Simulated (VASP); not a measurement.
VASP runs on ZrCrF₆ (space group Fm-3m) share one base input (PBEsol GGA, plane waves, VASP's PBE PAW potentials (set 64)) and change the settings named in each case.

File KPOINTS:
```
Automatic mesh
0
G
 5 5 5
```

POSCAR:
```
ZrCrF6
1
    0.0000000000     4.1126570000     4.1126570000
    4.1126570000     0.0000000000     4.1126570000
    4.1126570000     4.1126570000     0.0000000000
Zr Cr F
1 1 6
Direct
  0.5000000000   0.5000000000   0.5000000000
  0.0000000000   0.0000000000   0.0000000000
  0.7456500000   0.2543500000   0.7456500000
  0.2543500000   0.7456500000   0.2543500000
  0.7456500000   0.2543500000   0.2543500000
  0.2543500000   0.7456500000   0.7456500000
  0.7456500000   0.7456500000   0.2543500000
  0.2543500000   0.2543500000   0.7456500000
```

### INCAR
```
# general
SYSTEM  = ZrCrF6
PREC    = Accurate
ENCUT   = 400   # plane-wave cut-off (eV)
LREAL   = F   # projection in real space or not
LASPH   = T   # aspherical one-centre terms

# electronic loop
EDIFF   = 1E-6   # SCF stop (eV)
NELM    = 100
ALGO    = Normal
LMAXMIX = 4

# smearing
ISMEAR  = -1   # Fermi-Dirac
SIGMA   = 0.1   # width (eV)

# functional
GGA     = PS   # PBEsol

# spin
ISPIN   = 2   # spin-polarised

# ions
ISIF    = 2   # forces and stress, cell fixed

# output
LWAVE   = F
LCHARG  = F
LORBIT  = 11
```

POTCAR, in this order: Zr_sv Cr_pv F (PBE.64 set). Program: vasp_std. The INCAR's line for the spin-polarised start is left out here.

```json
[
 {"change": "base run", "E(σ→0) (eV/atom)": "-7.0018", "pressure (GPa)": "-9.95", "largest force (eV/Å)": "0.062", "−TS (eV)": "-0.1100"},
 {"change": "GGA removed, POTCAR Zr_sv Cr_pv F (LDA.64 set)", "E(σ→0) (eV/atom)": "-7.2797", "pressure (GPa)": "-12.92", "largest force (eV/Å)": "0.087", "−TS (eV)": "-0.1108"},
 {"change": "GGA_COMPAT = .FALSE., ISPIN removed, LNONCOLLINEAR = .TRUE., LSORBIT = .TRUE., the same starting moment on Cr written as a vector along z, program vasp_ncl", "E(σ→0) (eV/atom)": "-7.0116", "pressure (GPa)": "-9.95", "largest force (eV/Å)": "0.064", "−TS (eV)": "-0.1100"},
 {"change": "KPOINTS 7×7×7 Γ-centred mesh", "E(σ→0) (eV/atom)": "-7.0026", "pressure (GPa)": "-9.89", "largest force (eV/Å)": "0.061", "−TS (eV)": "-0.1107"},
 {"change": "LDAU = .TRUE., LDAUJ = 0 0 0, LDAUL = -1 2 -1, LDAUTYPE = 2, LDAUU = 0 5.0 0", "E(σ→0) (eV/atom)": "-6.7316", "pressure (GPa)": "…", "largest force (eV/Å)": "…", "−TS (eV)": "…"}
]
```

Fill in the missing entries.

- LDAU = .TRUE., LDAUJ = 0 0 0, LDAUL = -1 2 -1, LDAUTYPE = 2, LDAUU = 0 5.0 0, pressure (GPa): -8.86
- LDAU = .TRUE., LDAUJ = 0 0 0, LDAUL = -1 2 -1, LDAUTYPE = 2, LDAUU = 0 5.0 0, largest force (eV/Å): 0.217
- LDAU = .TRUE., LDAUJ = 0 0 0, LDAUL = -1 2 -1, LDAUTYPE = 2, LDAUU = 0 5.0 0, −TS (eV): -0.1091

Energies of different potentials or functionals have different zeros.  Each run starts from 3 μB on Cr, in ferromagnetic order (one Cr per cell). The atoms are held at cubic sites, which shuts out the Jahn–Teller distortion expected of high-spin Cr²⁺ (d⁴): the run with U is a metal with 4 μB per cell, and its force and pressure belong to that undistorted state. At 400 eV the pressure can carry a Pulay error.

Left out are runs that ran out of time, are held back, or changed the cell or the kind of run, fixed moments of cells without a moment, rows past the twelfth, gaps on odd meshes, pressures of charged cells and columns that move by less than the noise.

The structure comes from a computed database's ZrCrF6 entry; how it stands against other phases isn't given here. The cell was not relaxed at this level, forces remain on its atoms, its lattice was scaled by up to 2.5 %.
